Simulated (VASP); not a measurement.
These are LDA (Ceperley-Alder, Perdew-Zunger), VASP's LDA PAW potentials (set 64) (plane waves; VASP 6.6.1) values and carry that method's errors.

A VASP calculation is set up with these files.

File KPOINTS:
```
k-points along high-symmetry lines
15
Line-mode
Reciprocal
  0.000000   0.000000   0.000000 ! GAMMA
  0.500000   0.000000   0.500000 ! X

  0.500000   0.000000   0.500000 ! X
  0.625000   0.250000   0.625000 ! U

  0.375000   0.375000   0.750000 ! K
  0.000000   0.000000   0.000000 ! GAMMA

  0.000000   0.000000   0.000000 ! GAMMA
  0.500000   0.500000   0.500000 ! L

  0.500000   0.500000   0.500000 ! L
  0.500000   0.250000   0.750000 ! W

  0.500000   0.250000   0.750000 ! W
  0.500000   0.000000   0.500000 ! X
```

POSCAR:
```
MgSe
1
    0.0000000000     2.6915963187     2.6915963187
    2.6915963187     0.0000000000     2.6915963187
    2.6915963187     2.6915963187     0.0000000000
Mg Se
1 1
Direct
  0.0000000000   0.0000000000   0.0000000000
  0.5000000000   0.5000000000   0.5000000000
```

### INCAR
```
# general
SYSTEM  = MgSe
PREC    = Accurate
ENCUT   = 400
LREAL   = .FALSE.
LASPH   = .TRUE.
ICHARG  = 11

# electronic loop
EDIFF   = 1E-7
NELM    = 100
ALGO    = Normal
LMAXMIX = 4

# smearing
ISMEAR  = 0
SIGMA   = 0.05

# output
LWAVE   = .FALSE.
LCHARG  = .FALSE.
LORBIT  = 11
```

POTCAR, in this order: Mg Se (LDA.64 set). Program: vasp_std. Read from the step before: CHGCAR.

Output

File OSZICAR:
```
       N       E                     dE             d eps       ncg     rms          rms(c)
DAV:   1     0.170150907763E+02    0.17015E+02   -0.31654E+03  1504   0.641E+02
DAV:   2    -0.678134921155E+01   -0.23796E+02   -0.22414E+02  1912   0.873E+01
DAV:   3    -0.744868040186E+01   -0.66733E+00   -0.66733E+00  1768   0.201E+01
DAV:   4    -0.745052897150E+01   -0.18486E-02   -0.18486E-02  2384   0.116E+00
DAV:   5    -0.745053026124E+01   -0.12897E-05   -0.12897E-05  1768   0.213E-02
DAV:   6    -0.745053027207E+01   -0.10837E-07   -0.10837E-07  2424   0.138E-03
   1 F= -.74505303E+01 E0= -.74505303E+01  d E =-.524876E-13
```

### OUTCAR
```
 val. band max:        3.4997197777   @ k =   0.0000   0.0000   0.0000

 cond. band min:       5.2107867197   @ k =   0.5000   0.0000   0.5000



 k-point     1 :       0.0000    0.0000    0.0000
  band No.  band energies     occupation
      1      -9.6836      2.00000
      2       3.4997      2.00000
      3       3.4997      2.00000
      4       3.4997      2.00000
      5       6.1571      0.00000
      6      10.8444      0.00000
      7      10.8444      0.00000
      8      10.8444      0.00000

 k-point     2 :       0.0357    0.0000    0.0357
  band No.  band energies     occupation
      1      -9.6678      2.00000
      2       3.3474      2.00000
      3       3.4646      2.00000
      4       3.4646      2.00000
      5       6.3293      0.00000
      6      10.7256      0.00000
      7      10.9096      0.00000
      8      10.9096      0.00000

 k-point     3 :       0.0714    0.0000    0.0714
  band No.  band energies     occupation
      1      -9.6209      2.00000
      2       2.9759      2.00000
      3       3.3641      2.00000
      4       3.3641      2.00000
      5       6.7557      0.00000
      6      10.4229      0.00000
      7      11.0986      0.00000
      8      11.0986      0.00000

 k-point     4 :       0.1071    0.0000    0.1071
  band No.  band energies     occupation
      1      -9.5440      2.00000
      2       2.5100      2.00000
      3       3.2110      2.00000
      4       3.2110      2.00000
      5       7.2941      0.00000
      6      10.0296      0.00000
      7      11.3942      0.00000
      8      11.3983      0.00000

 k-point     5 :       0.1429    0.0000    0.1429
  band No.  band energies     occupation
      1      -9.4392      2.00000
      2       2.0184      2.00000
      3       3.0217      2.00000
      4       3.0217      2.00000
      5       7.8214      0.00000
      6       9.6101      0.00000
      7      10.7356      0.00000
      8      11.7727      0.00000
...
```

The density is held fixed in this step, so its total energy and stress have no physical meaning.

The structure comes from a computed database's MgSe entry (Fm-3m); how it stands against other phases isn't given here. It was relaxed first.
